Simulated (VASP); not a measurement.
# Si31S (a cell with a defect) in VASP: single point with PBE

Aim: the single point of Si31S (a cell with a defect) with PBE.

Everything below comes from runs of VASP 6.6.1. Logs are shortened: lines on timing, memory, paths and dates and some standing lists are left out, and cuts for length are marked.

### Step 1. The cell of the first run

The cell holds a defect, 32 atoms: a = 9.400 Å, b = 9.400 Å, c = 9.400 Å, α = 109.47°, β = 109.47°, γ = 109.47°.

### Step 2. Single point, PBE

INCAR

```
SYSTEM = Si31S
ALGO = Normal
EDIFF = 1E-6
ENCUT = 520
GGA = PE
ISIF = 2
ISMEAR = 0
LASPH = .True.
LCHARG = .False.
LREAL = Auto
LUSENCCL = .False.
LWAVE = .False.
NBANDS = 87
NELECT = 128.0
NELM = 60
PREC = Accurate
SIGMA = 0.01
```

KPOINTS

```
k-points
0
Gamma
  2 2 2
  0 0 0
```

POSCAR

```
Si31S
1.0
   -5.4271200000      5.4271200000      5.4271200000
    5.4271200000     -5.4271200000      5.4271200000
    5.4271200000      5.4271200000     -5.4271200000
S Si
1 31
Direct
    0.7500000000      0.7500000000      0.7500000000
    0.0033638388      0.0033638388      0.2497494030
    0.2500000000      0.2500000000      0.7500000000
    0.5036144358      0.5036144358      0.2502505970
    0.0033638388      0.2497494030      0.0033638388
    0.2502505970      0.5036144358      0.5036144358
    0.4966361612      0.7500000000     -0.0036144358
    0.7500000000     -0.0036144358      0.4966361612
    0.2500000000      0.7500000000      0.2500000000
    0.4966361612     -0.0036144358      0.7500000000
    0.7500000000      0.2500000000      0.2500000000
   -0.0036144358      0.4966361612      0.7500000000
    0.5036144358      0.2502505970      0.5036144358
    0.7500000000      0.4966361612     -0.0036144358
   -0.0036144358      0.7500000000      0.4966361612
    0.2497494030      0.0033638388      0.0033638388
    0.4939445805      0.4939445805      0.4939445805
    0.7500000000      0.7500000000      0.0060554195
    0.0001120191      0.0001120191      0.4986050697
    0.2515069494      0.2515069494      0.0013949303
    0.7500000000      0.0060554195      0.7500000000
    0.0013949303      0.2515069494      0.2515069494
    0.2484930506      0.4998879809      0.7500000000
    0.4998879809      0.7500000000      0.2484930506
    0.0001120191      0.4986050697      0.0001120191
    0.2484930506      0.7500000000      0.4998879809
    0.4986050697      0.0001120191      0.0001120191
    0.7500000000      0.2484930506      0.4998879809
    0.2515069494      0.0013949303      0.2515069494
    0.4998879809      0.2484930506      0.7500000000
    0.7500000000      0.4998879809      0.2484930506
    0.0060554195      0.7500000000      0.7500000000
```

Potentials or basis: VASP PAW PBE potentials, release 64 (S, Si).

Launch:

```bash
> cat potpaw_PBE.64/S/POTCAR potpaw_PBE.64/Si/POTCAR > POTCAR
> mpirun -np 1 vasp_std > vasp.out
```

OUTCAR:

```text
SYSTEM = Si31S
   EDIFF = 1E-6
   ENCUT = 520
   GGA = PE
   ISIF = 2
   ISMEAR = 0
   LASPH = .True.
   LREAL = Auto
   NELECT = 128.0
   NELM = 60
   PREC = Accurate

 ion  position               nearest neighbor table
   1  0.750  0.750  0.750-  17 2.41  18 2.41  21 2.41  32 2.41
   2  0.003  0.003  0.250-  22 2.33  29 2.33  18 2.35  19 2.36
   3  0.250  0.250  0.750-  19 2.35  20 2.35  23 2.35  30 2.35
   4  0.504  0.504  0.250-  24 2.33  31 2.33  17 2.35  20 2.36
   5  0.003  0.250  0.003-  20 2.33  22 2.33  21 2.35  25 2.36
   6  0.250  0.504  0.504-  23 2.33  26 2.33  17 2.35  22 2.36
[... 24 lines left out ...]
  31  0.750  0.500  0.248-   4 2.33  15 2.33  11 2.35  14 2.36
  32  0.006  0.750  0.750-  12 2.35  15 2.35  16 2.35   1 2.41

  LATTYP: Found a body centered cubic cell.
 ALAT       =    10.8542400000

  Lattice vectors:

 A1 = (  -5.4271200000,   5.4271200000,   5.4271200000)
 A2 = (   5.4271200000,  -5.4271200000,   5.4271200000)
 A3 = (   5.4271200000,   5.4271200000,  -5.4271200000)

Analysis of symmetry for initial positions (statically):
=====================================================================
 Subroutine PRICEL returns:
 Original cell was already a primitive cell.

 Routine SETGRP: Setting up the symmetry group for a
 body centered cubic supercell.

 Subroutine GETGRP returns: Found 24 space group operations
 (whereof  6 operations were pure point group operations)
 out of a pool of 48 trial point group operations.

The static configuration has the point symmetry C_3v.
 The point group associated with its full space group is T_d .

Analysis of symmetry for dynamics (positions and initial velocities):
=====================================================================
 Subroutine PRICEL returns:
 Original cell was already a primitive cell.

 Routine SETGRP: Setting up the symmetry group for a
 body centered cubic supercell.

 Subroutine GETGRP returns: Found 24 space group operations
 (whereof  6 operations were pure point group operations)
 out of a pool of 48 trial point group operations.

The dynamic configuration has the point symmetry C_3v.
 The point group associated with its full space group is T_d .

 Subroutine INISYM returns: Found 24 space group operations
 (whereof  6 operations are pure point group operations),
 and found     1 'primitive' translations

----------------------------------------------------------------------------------------

                                     Primitive cell

  volume of cell :     639.3936

  direct lattice vectors                    reciprocal lattice vectors
    -5.427120000  5.427120000  5.427120000     0.000000000  0.092129896  0.092129896
     5.427120000 -5.427120000  5.427120000     0.092129896  0.000000000  0.092129896
     5.427120000  5.427120000 -5.427120000     0.092129896  0.092129896  0.000000000

  length of vectors
     9.400047579  9.400047579  9.400047579     0.130291348  0.130291348  0.130291348

  position of ions in fractional coordinates (direct lattice)
     0.750000000  0.750000000  0.750000000
     0.003363839  0.003363839  0.249749403
     0.250000000  0.250000000  0.750000000
     0.503614436  0.503614436  0.250250597
     0.003363839  0.249749403  0.003363839
     0.250250597  0.503614436  0.503614436
[... 24 lines left out ...]
     0.750000000  0.499887981  0.248493051
     0.006055420  0.750000000  0.750000000

  ion indices of the primitive-cell ions
   primitive index   ion index
                 1           1
                 2           2
                 3           3
                 4           4
                 5           5
                 6           6
[... 24 lines left out ...]
                31          31
                32          32

----------------------------------------------------------------------------------------

 KPOINTS: k-points

Automatic generation of k-mesh.
 Grid dimensions read from file:
 generate k-points for:    2    2    2

 Generating k-lattice:

  Cartesian coordinates                     Fractional coordinates (reciprocal lattice)
     0.000000000  0.046064948  0.046064948     0.500000000  0.000000000  0.000000000
     0.046064948  0.000000000  0.046064948     0.000000000  0.500000000  0.000000000
     0.046064948  0.046064948  0.000000000     0.000000000  0.000000000  0.500000000

  Length of vectors
     0.065145674  0.065145674  0.065145674

  Shift w.r.t. Gamma in fractional coordinates (k-lattice)
     0.000000000  0.000000000  0.000000000

 Subroutine IBZKPT returns following result:
 ===========================================

 Found      3 irreducible k-points:

 Following reciprocal coordinates:
            Coordinates               Weight
  0.000000  0.000000  0.000000      1.000000
  0.500000  0.000000  0.000000      6.000000
  0.500000  0.500000  0.500000      1.000000
   k-points           NKPTS =      3   k-points in BZ     NKDIM =      3   number of bands    NBANDS=     87
   number of dos      NEDOS =    301   number of ions     NIONS =     32
   total plane-waves  NPLWV = 343000
   dimension x,y,z NGX =    70 NGY =   70 NGZ =   70
   dimension x,y,z NGXF=   140 NGYF=  140 NGZF=  140
   ions per type =               1  31
   NGX,Y,Z   is equivalent  to a cutoff of  12.38, 12.38, 12.38 a.u.
   NGXF,Y,Z  is equivalent  to a cutoff of  24.76, 24.76, 24.76 a.u.
 SYSTEM =  Si31S
   PREC   = accura    normal or accurate (medium, high low for compatibility)
   ISTART =      0    job   : 0-new  1-cont  2-samecut
   ICHARG =      2    charge: 1-file 2-atom 10-const
   ISPIN  =      1    spin polarized calculation?
   LNONCOLLINEAR =      F non collinear calculations
   LSORBIT =      F    spin-orbit coupling
   LASPH  =      T    aspherical Exc in radial PAW
   ENCUT  =  520.0 eV  38.22 Ry    6.18 a.u.  17.48 17.48 17.48*2*pi/ulx,y,z
   NELM   =     60;   NELMIN=  2; NELMDL= -5     # of ELM steps
   EDIFF  = 0.1E-05   stopping-criterion for ELM
   LREAL  =      T    real-space projection
   EDIFFG = 0.1E-04   stopping-criterion for IOM
   NSW    =      0    number of steps for IOM
   IBRION =     -1    ionic relax: 0-MD 1-quasi-New 2-CG
   NFREE  =      0    steps in history (QN), initial steepest desc. (CG)
   ISIF   =      2    stress and relaxation
   ISYM   =      2    0-nonsym 1-usesym 2-fastsym
   POTIM  = 0.5000    time-step for ionic-motion
   TEBEG  =    0.0;   TEEND  =   0.0 temperature during run
   PSTRESS=    0.0 pullay stress
   NELECT =     128.0000    total number of electrons
   NUPDOWN=      -1.0000    fix difference up-down
   EMIN   =  10.00;   EMAX   =-10.00  energy-range for DOS
   EFERMI =   0.00;   METHOD = LEGACY
   ISMEAR =     0;   SIGMA  =   0.01  broadening in eV -4-tet -1-fermi 0-gaus
   EFERMI_NEDOS =   21; number of points for ismear=-14 and -15
   IALGO  =     38    algorithm
   IMIX   =      4    mixing-type and parameters
     AMIX     =   0.40;   BMIX     =  1.00
     AMIX_MAG =   1.60;   BMIX_MAG =  1.00
  volume/ion in A,a.u.               =      19.98       134.84
  Fermi-wavevector in a.u.,A,eV,Ry     =   0.957684  1.809760 12.478691  0.917158
  Thomas-Fermi vector in A             =   2.086724
   LORBIT       =      0    0 simple, 1 ext, 2 COOP (PROOUT), +10 PAW based schemes
   GGA     = PE    functional components
   LHFCALC =     F    Hartree Fock is set to
   AEXX    =    0.0000 exact exchange contribution
   IVDW    =     0    specifies the selected vdW correction
   LEPSILON=     F    determine dielectric tensor
   LRPA    =     F    only Hartree local field effects (RPA)
 non-spin polarized calculation
 Gauss-broadening in eV      SIGMA  =   0.01
  energy-cutoff  :      520.00
  volume of cell :      639.39
 maximum number of plane-waves:     17309
 NGX is ok and might be reduce to    70
   NGX = 35   NGY = 35   NGZ = 35

 number of electron     128.0000000 magnetization

 Free energy of the ion-electron system (eV)
  ---------------------------------------------------
  ext. energy  EPLUGINS =         0.00000000
  ---------------------------------------------------
  free energy    TOTEN  =      -183.65231033 eV

  energy without entropy =     -183.65231033  energy(sigma->0) =     -183.65231033

 E-fermi :   5.7708     XC(G=0):  -9.3612

 val. band max:        5.7250362211   @ k =   0.0000   0.0000   0.0000
 cond. band min:       5.9316234179   @ k =   0.0000   0.0000   0.0000
 fundamental gap:      0.2065871969
 Fermi energy:         5.7707549044

 k-point     1 :       0.0000    0.0000    0.0000
  band No.  band energies     occupation
      1      -9.1474      2.00000
      2      -5.8760      2.00000
      3      -4.2387      2.00000
      4      -4.2387      2.00000
      5      -4.2387      2.00000
      6      -4.0401      2.00000
[... 68 lines left out ...]
     75       8.2859      0.00000
     76       8.2859      0.00000

 k-point     2 :       0.5000    0.0000    0.0000
  band No.  band energies     occupation
      1      -9.1450      2.00000
      2      -5.5371      2.00000
      3      -5.2934      2.00000
      4      -4.6258      2.00000
      5      -4.5654      2.00000
      6      -4.4857      2.00000
[... 68 lines left out ...]
     75       8.2333      0.00000
     76       8.2662      0.00000

 k-point     3 :       0.5000    0.5000    0.5000
  band No.  band energies     occupation
      1      -9.1433      2.00000
      2      -5.0595      2.00000
      3      -5.0595      2.00000
      4      -5.0595      2.00000
      5      -4.9297      2.00000
      6      -4.9297      2.00000
[... 68 lines left out ...]
     75       8.5467      0.00000
     76       8.5467      0.00000
 [bands above 76 left out]

------------------------ aborting loop because EDIFF is reached ----------------------------------------

  FORCE on cell =-STRESS in cart. coord.  units (eV):
  Direction    XX          YY          ZZ          XY          YZ          ZX
  --------------------------------------------------------------------------------------
  -------------------------------------------------------------------------------------
  Total      -12.0127336    -12.0127336    -12.0127336      0.0000000      0.0000000     -0.0000000
  in kB      -30.1012246    -30.1012246    -30.1012246      0.0000000      0.0000000     -0.0000000
  external PRESSURE =     -30.1012246 kB  Pullay stress =       0.0000000 kB

 VOLUME and BASIS-vectors are now :
 -----------------------------------------------------------------------------
  energy-cutoff  :      520.00
  volume of cell :      639.39
      direct lattice vectors                 reciprocal lattice vectors
    -5.427120000  5.427120000  5.427120000     0.000000000  0.092129896  0.092129896
     5.427120000 -5.427120000  5.427120000     0.092129896  0.000000000  0.092129896
     5.427120000  5.427120000 -5.427120000     0.092129896  0.092129896  0.000000000

 POSITION                                       TOTAL-FORCE (eV/Angst)
 -----------------------------------------------------------------------------------
      4.07034      4.07034      4.07034        -0.000000      0.000000      0.000000
      1.35542      1.35542     -1.31891        -0.004600     -0.004600     -0.006673
      4.07034      4.07034     -1.35678        -0.000000      0.000000      0.000000
      1.35814      1.35814      4.10821         0.004600      0.004600     -0.006673
      1.35542     -1.31891      1.35542        -0.004600     -0.006673     -0.004600
      4.10821      1.35814      1.35814        -0.006673      0.004600      0.004600
[... 24 lines left out ...]
     -0.00879      2.70599      5.43469        -0.004758      0.008281     -0.008281
      8.10782      0.03286      0.03286        -0.015344      0.015344      0.015344
 -----------------------------------------------------------------------------------
    total drift:                               -0.000000     -0.000000     -0.000001

  FREE ENERGIE OF THE ION-ELECTRON SYSTEM (eV)
  ---------------------------------------------------
  free  energy   TOTEN  =      -183.6523103252 eV

  energy  without entropy=     -183.6523103252  energy(sigma->0) =     -183.65231033
```

Wall time 66 s (1 × NVIDIA H100 80GB with 1 thread of AMD EPYC 7R13 (Zen 3), shared host); peak memory 1.5 GiB.

What came out:

```yaml
Free_energy: -183.6523 eV
Largest_force: 0.027 eV/Å
```

Forces on the atoms (eV/Å):
```
S    0.000  0.000  0.000
Si  -0.005 -0.005 -0.007
Si   0.000  0.000  0.000
Si   0.005  0.005 -0.007
Si  -0.005 -0.007 -0.005
Si  -0.007  0.005  0.005
Si  -0.005  0.007  0.005
Si   0.007  0.005 -0.005
Si   0.000  0.000  0.000
Si  -0.005  0.005  0.007
Si   0.000  0.000  0.000
Si   0.005 -0.005  0.007
Si   0.005 -0.007  0.005
Si   0.007 -0.005  0.005
Si   0.005  0.007 -0.005
Si  -0.007 -0.005 -0.005
Si  -0.015 -0.015 -0.015
Si   0.015  0.015 -0.015
Si   0.008  0.008  0.005
Si  -0.008 -0.008  0.005
Si   0.015 -0.015  0.015
Si   0.005 -0.008 -0.008
Si  -0.008  0.008 -0.005
Si   0.008 -0.005 -0.008
Si   0.008  0.005  0.008
Si  -0.008 -0.005  0.008
Si   0.005  0.008  0.008
Si  -0.005 -0.008  0.008
Si  -0.008  0.005 -0.008
Si   0.008 -0.008 -0.005
Si  -0.005  0.008 -0.008
Si  -0.015  0.015  0.015
```

Caveat: the cell carries a net charge on a neutralising background, which shifts energy and pressure; the cell is charged against a uniform background, so pressure and absolute levels hang on convention.
